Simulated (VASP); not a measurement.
VASP runs on CaZn2P2 (space group P-3m1) share one base input (PBE GGA, plane waves, VASP's PBE PAW potentials (set 64)) and change the settings named in each case.

INCAR:
```
SYSTEM = Ca(ZnP)2
PREC = Accurate
ENCUT = 400
EDIFF = 1E-6
NELM = 100
ALGO = Normal
LREAL = .FALSE.
LASPH = .TRUE.
ISMEAR = 0
SIGMA = 0.05
GGA = PE
LMAXMIX = 4
LWAVE = .FALSE.
LCHARG = .FALSE.
ISIF = 2
```

### POSCAR
```
Ca(ZnP)2
1
    4.0154300000     0.0000000000     0.0000000000
   -2.0077150000     3.4774640000     0.0000000000
    0.0000000000     0.0000000000     6.8128800000
Ca Zn P
1 2 2
Direct
  0.0000000000   0.0000000000   0.0000000000
  0.3333330000   0.6666670000   0.6332800000
  0.6666670000   0.3333330000   0.3667200000
  0.6666670000   0.3333330000   0.7362500000
  0.3333330000   0.6666670000   0.2637500000
```

KPOINTS:
```
Automatic mesh
0
Gamma
6 6 3
0 0 0
```

POTCAR, in this order: Ca_sv Zn P (PBE.64 set). Program: vasp_std.

| change | E(σ→0) (eV/atom) | pressure (GPa) | largest force (eV/Å) | irreducible k-points |
|---|---|---|---|---|
| base run | -3.6862 | 1.41 | 0.172 | 17 |
| KGAMMA = .FALSE., KSPACING = 0.35, KPOINTS file removed | -3.6900 | 1.39 | 0.164 | 33 |
| KGAMMA = .FALSE., KSPACING = 0.8, KPOINTS file removed | -3.6043 | 1.89 | 0.294 | 4 |
| KGAMMA = .TRUE., KSPACING = 0.5, KPOINTS file removed | -3.6656 | 1.53 | 0.210 | 8 |
| KGAMMA = .FALSE., KSPACING = 0.6, KPOINTS file removed | -3.6963 | 1.35 | 0.161 | 10 |
| KGAMMA = .TRUE., KSPACING = 0.16, KPOINTS file removed | -3.6893 | 1.40 | 0.169 | 100 |

Left out are runs that ran out of time, are held back, or changed the cell or the kind of run, fixed moments of cells without a moment, rows past the twelfth, gaps on odd meshes, pressures of charged cells and columns that move by less than the noise.

The structure comes from a computed database's CaZn2P2 entry (P-3m1); how it stands against other phases isn't given here. The cell was not relaxed at this level, forces remain on its atoms.
